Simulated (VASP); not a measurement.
Level of theory: PBE GGA with D3 dispersion (Becke-Johnson damping), VASP's PBE PAW potentials (set 64) (plane waves; VASP).

The input files of a VASP run:

KPOINTS_OPT:
```
k-points along high-symmetry lines
15
Line-mode
Reciprocal
  0.000000   0.000000   0.000000 ! GAMMA
  0.500000   0.000000   0.000000 ! M

  0.500000   0.000000   0.000000 ! M
  0.333333   0.333333   0.000000 ! K

  0.333333   0.333333   0.000000 ! K
  0.000000   0.000000   0.000000 ! GAMMA
```

INCAR:
```
! general
SYSTEM =WSe2 bilayer
PREC   =Accurate
ENCUT  =400
LREAL  =.FALSE.
LASPH  =.TRUE.
ISYM   =0

! electronic loop
EDIFF  =1E-6
NELM   =100
ALGO   =Normal
LMAXMIX=6

! smearing
ISMEAR =0
SIGMA  =0.05

! functional
GGA    =PE
IVDW   =12

! ions
ISIF   =2

! output
LWAVE  =.FALSE.
LCHARG =.FALSE.
LORBIT =11
LVHAR  =.TRUE.

! other
LDIPOL =.TRUE.
IDIPOL =3
DIPOL  =0.5 0.5 0.5
EFIELD =0.1
```

File POSCAR:
```
WSe2 bilayer
1
    3.2870367331     0.0000000000    -0.0000000000
   -1.6435183665     2.8466569788     0.0000000000
   -0.0000000000    -0.0000000000    25.7132342065
W Se
2 4
Direct
  0.6666670000   0.3333330000   0.3746684031
  0.3333330000   0.6666670000   0.6253315969
  0.3333330000   0.6666670000   0.4402194821
  0.3333330000   0.6666670000   0.3091149725
  0.6666670000   0.3333330000   0.6908850275
  0.6666670000   0.3333330000   0.5597805179
```

**KPOINTS**
```
Automatic mesh
0
Gamma
12 12 1
0 0 0
```

POTCAR, in this order: W_sv Se (PBE.64 set). Program: vasp_std.

Output

OUTCAR:
```
 ion  position               nearest neighbor table
   1  0.667  0.333  0.375-   3 2.54   3 2.54   3 2.54   4 2.54   4 2.54   4 2.54
   2  0.333  0.667  0.625-   6 2.54   6 2.54   6 2.54   5 2.54   5 2.54   5 2.54
   3  0.333  0.667  0.440-   1 2.54   1 2.54   1 2.54
   4  0.333  0.667  0.309-   1 2.54   1 2.54   1 2.54
   5  0.667  0.333  0.691-   2 2.54   2 2.54   2 2.54
   6  0.667  0.333  0.560-   2 2.54   2 2.54   2 2.54
 Subroutine IBZKPT returns following result:
 Found     74 irreducible k-points:

 Following reciprocal coordinates:
            Coordinates               Weight
  0.000000  0.000000  0.000000      1.000000
  0.083333 -0.000000  0.000000      2.000000
  0.000000  0.083333  0.000000      2.000000
 -0.083333  0.083333  0.000000      2.000000
  0.166667 -0.000000  0.000000      2.000000
  0.000000  0.166667  0.000000      2.000000
 -0.166667  0.166667  0.000000      2.000000
  0.250000 -0.000000  0.000000      2.000000
  0.000000  0.250000  0.000000      2.000000
 -0.250000  0.250000  0.000000      2.000000
  0.333333 -0.000000  0.000000      2.000000
  0.000000  0.333333  0.000000      2.000000
 -0.333333  0.333333  0.000000      2.000000
  0.416667 -0.000000  0.000000      2.000000
  0.000000  0.416667  0.000000      2.000000
 -0.416667  0.416667  0.000000      2.000000
  0.500000 -0.000000  0.000000      1.000000
  0.000000  0.500000  0.000000      1.000000
  0.500000  0.500000  0.000000      1.000000
  0.083333  0.083333  0.000000      2.000000
 -0.083333  0.166667  0.000000      2.000000
 -0.166667  0.083333  0.000000      2.000000
  0.166667  0.083333  0.000000      2.000000
 -0.083333  0.250000  0.000000      2.000000
 -0.250000  0.166667  0.000000      2.000000
 -0.166667  0.250000  0.000000      2.000000
  0.083333  0.166667  0.000000      2.000000
  0.250000 -0.083333  0.000000      2.000000
  0.250000  0.083333  0.000000      2.000000
 -0.083333  0.333333  0.000000      2.000000
 -0.333333  0.250000  0.000000      2.000000
 -0.250000  0.333333  0.000000      2.000000
  0.083333  0.250000  0.000000      2.000000
  0.333333 -0.083333  0.000000      2.000000
  0.333333  0.083333  0.000000      2.000000
 -0.083333  0.416667  0.000000      2.000000
 -0.416667  0.333333  0.000000      2.000000
 -0.333333  0.416667  0.000000      2.000000
  0.083333  0.333333  0.000000      2.000000
  0.416667 -0.083333  0.000000      2.000000
   k-points           NKPTS =     74   k-points in BZ     NKDIM =     74   number of bands    NBANDS=     31
   number of dos      NEDOS =    301   number of ions     NIONS =      6
   total plane-waves  NPLWV =  96768
   dimension x,y,z NGX =    24 NGY =   24 NGZ =  168
   dimension x,y,z NGXF=    48 NGYF=   48 NGZF=  336
   ions per type =               2   4
   PREC   = accura    normal or accurate (medium, high low for compatibility)
   ISTART =      0    job   : 0-new  1-cont  2-samecut
   ICHARG =      2    charge: 1-file 2-atom 10-const
   ISPIN  =      1    spin polarized calculation?
   LNONCOLLINEAR =      F non collinear calculations
   LSORBIT =      F    spin-orbit coupling
   INIWAV =      1    electr: 0-lowe 1-rand  2-diag
   ENCUT  =  400.0 eV  29.40 Ry    5.42 a.u.   5.36  5.36 41.93*2*pi/ulx,y,z
   NELM   =    100;   NELMIN=  2; NELMDL= -5     # of ELM steps
   EDIFF  = 0.1E-05   stopping-criterion for ELM
   LREAL  =      F    real-space projection
   NLSPLINE    = F    spline interpolate recip. space projectors
   LMAXMIX     =    6 max onsite mixed and CHGCAR
   VOSKOWN=      0    Vosko Wilk Nusair interpolation
   EDIFFG = 0.1E-04   stopping-criterion for IOM
   NSW    =      0    number of steps for IOM
   NBLOCK =      1;   KBLOCK =      1    inner block; outer block
...
```

**OSZICAR**
```
       N       E                     dE             d eps       ncg     rms          rms(c)
DAV:   1     0.421313862235E+03    0.42131E+03   -0.24846E+04  5692   0.120E+03
DAV:   2    -0.138541279749E+02   -0.43517E+03   -0.42591E+03  5893   0.322E+02
DAV:   3    -0.441230112832E+02   -0.30269E+02   -0.30006E+02  5553   0.826E+01
DAV:   4    -0.451204906499E+02   -0.99748E+00   -0.99341E+00  6096   0.153E+01
DAV:   5    -0.451443346372E+02   -0.23844E-01   -0.23829E-01  5668   0.247E+00    0.296E+01
DAV:   6    -0.435636886967E+02    0.15806E+01   -0.10807E+01  5461   0.185E+01    0.108E+01
DAV:   7    -0.433500034240E+02    0.21369E+00   -0.48460E+00  5331   0.913E+00    0.518E+00
DAV:   8    -0.431745576780E+02    0.17545E+00   -0.80996E-01  6187   0.500E+00    0.112E+00
DAV:   9    -0.431762816661E+02   -0.17240E-02   -0.80638E-02  6173   0.142E+00    0.817E-01
DAV:  10    -0.431734776481E+02    0.28040E-02   -0.22188E-02  6145   0.958E-01    0.139E-01
DAV:  11    -0.431732783272E+02    0.19932E-03   -0.15132E-03  5592   0.208E-01    0.851E-02
DAV:  12    -0.431731586113E+02    0.11972E-03   -0.79327E-04  6061   0.162E-01    0.894E-02
DAV:  13    -0.431731170029E+02    0.41608E-04   -0.21089E-04  5617   0.820E-02    0.228E-02
DAV:  14    -0.431731539320E+02   -0.36929E-04   -0.89072E-05  5627   0.436E-02    0.174E-02
DAV:  15    -0.431732021894E+02   -0.48257E-04   -0.14773E-05  5190   0.161E-02    0.119E-02
DAV:  16    -0.431732893168E+02   -0.87127E-04   -0.23921E-05  5018   0.190E-02    0.385E-03
DAV:  17    -0.431733115487E+02   -0.22232E-04   -0.47498E-06  4638   0.922E-03    0.314E-03
DAV:  18    -0.431733418911E+02   -0.30342E-04   -0.42755E-06  4548   0.557E-03    0.209E-03
DAV:  19    -0.431733556659E+02   -0.13775E-04   -0.11643E-06  4006   0.364E-03    0.116E-03
DAV:  20    -0.431733674271E+02   -0.11761E-04   -0.13129E-06  3900   0.316E-03    0.251E-03
DAV:  21    -0.431733857478E+02   -0.18321E-04   -0.90326E-07  3723   0.274E-03    0.420E-04
DAV:  22    -0.431733917430E+02   -0.59952E-05   -0.22148E-07  3627   0.131E-03    0.331E-04
DAV:  23    -0.431733961730E+02   -0.44300E-05   -0.29370E-07  3522   0.103E-03    0.162E-04
DAV:  24    -0.431733974199E+02   -0.12469E-05   -0.49049E-08  3113   0.450E-04    0.157E-04
DAV:  25    -0.431733980394E+02   -0.61949E-06   -0.32709E-08  2966   0.345E-04
   1 F= -.45579610E+02 E0= -.45579610E+02  d E =-.135275E-12
       N       E                     dE             ncg
```

OUTCAR:
```
------------------------ aborting loop because EDIFF is reached ----------------------------------------
 Edisp (eV)   -2.40621
  FORCE on cell =-STRESS in cart. coord.  units (eV):
  Direction    XX          YY          ZZ          XY          YZ          ZX
  --------------------------------------------------------------------------------------
  Total      -0.18760    -0.18752    -0.13789     0.00005     0.00000    -0.00000
  in kB      -1.24923    -1.24874    -0.91825     0.00033     0.00000    -0.00001
  external pressure =       -1.14 kB  Pullay stress =        0.00 kB
  volume of cell :      240.60
      direct lattice vectors                 reciprocal lattice vectors
     3.287036733  0.000000000  0.000000000     0.304225380  0.175644626  0.000000000
    -1.643518366  2.846656979  0.000000000     0.000000000  0.351289252  0.000000000
     0.000000000  0.000000000 25.713234207     0.000000000  0.000000000  0.038890479
 POSITION                                       TOTAL-FORCE (eV/Angst)
 -----------------------------------------------------------------------------------
      1.64352      0.94888      9.63394        -0.000060      0.000036      0.022149
     -0.00000      1.89777     16.07930         0.000060     -0.000036     -0.003661
     -0.00000      1.89777     11.31947         0.000030     -0.000018      0.010936
     -0.00000      1.89777      7.94835         0.000030     -0.000018     -0.010985
      1.64352      0.94888     17.76489        -0.000030      0.000018      0.002542
      1.64352      0.94888     14.39377        -0.000030      0.000018     -0.020982
 -----------------------------------------------------------------------------------
    total drift:                                0.000000      0.000000     -0.000014
  FREE ENERGIE OF THE ION-ELECTRON SYSTEM (eV)
  ---------------------------------------------------
  free  energy   TOTEN  =       -45.5796099378 eV

  energy  without entropy=      -45.5796099378  energy(sigma->0) =      -45.57960994

 total charge

# of ion       s       p       d       tot
------------------------------------------
    1        2.309   6.277   3.372  11.958
    2        2.309   6.277   3.372  11.958
    3        1.476   2.352   0.070   3.899
    4        1.475   2.352   0.068   3.895
    5        1.474   2.355   0.068   3.897
    6        1.477   2.350   0.071   3.897
--------------------------------------------------
tot         10.520  21.962   7.021  39.503
```
(Selected blocks of OUTCAR.)

The cell holds a wide vacuum, so values per volume refer to the whole cell. The sign of EFIELD follows VASP, where electrons move along the field's direction.

The cell is a sheet with vacuum, built from a generated structure.
